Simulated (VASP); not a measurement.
VASP input:

File KPOINTS:
```
Automatic
0
Gamma
10 10 10
0 0 0
```

**INCAR**
```
SYSTEM=Sn
PREC=Accurate; ENCUT=520; LREAL=F
LASPH=T
EDIFF=1E-7; NELM=100; ALGO=Normal
LMAXMIX=4; LMIXTAU=T
ISMEAR=1; SIGMA=0.1
METAGGA=R2SCAN; LUSE_VDW=T; BPARAM=11.95
CPARAM=0.0093
ISIF=2
LWAVE=F; LCHARG=F
```

**POSCAR**
```
Sn
1
    0.0000000000     3.2335914238     3.2335914238
    3.2335914238     0.0000000000     3.2335914238
    3.2335914238     3.2335914238     0.0000000000
Sn
2
Direct
  0.0000000000   1.0000000000   0.0000000000
  0.2500000000   0.2500000000   0.2500000000
```

POTCAR, in this order: Sn_d (PBE.64 set). Program: vasp_std.

Problem. Write an equivalent input for the unnamed code.

Solution. One equivalent input (not run):
Unnamed-code input:
```yaml
crystal:
  lattice:
    - [0.0000000, 3.2335914, 3.2335914]
    - [3.2335914, 0.0000000, 3.2335914]
    - [3.2335914, 3.2335914, 0.0000000]
  atoms:
    - { symbol: Sn, position: [0.0000000, 1.0000000, 0.0000000] }
    - { symbol: Sn, position: [0.2500000, 0.2500000, 0.2500000] }
kpoints:
  mp_grid: { grid: [10, 10, 10] }
hamiltonian:
  xc: r2scan
  dispersion: rvv10
  pseudopotentials: { kind: paw }
scf:
  occupations: { method: methfessel_paxton, width: 0.1 }
  max_iter: 100
output: { forces: true, stress: true, eigenvalues: true }
```
Limits of the translation: each code has its own PAW files, so the cut-off isn't converted (ENCUT is set for VASP's; basis.ecutwfc is left out, and the unnamed code then takes the one that its files recommend); the unnamed code stops its SCF on the density residual and VASP on the energy change (EDIFF).

The compound is Sn in the diamond structure, grey tin, stable below 13 °C. This cell is one point of a volume scan, at 0.97 of the reference volume.
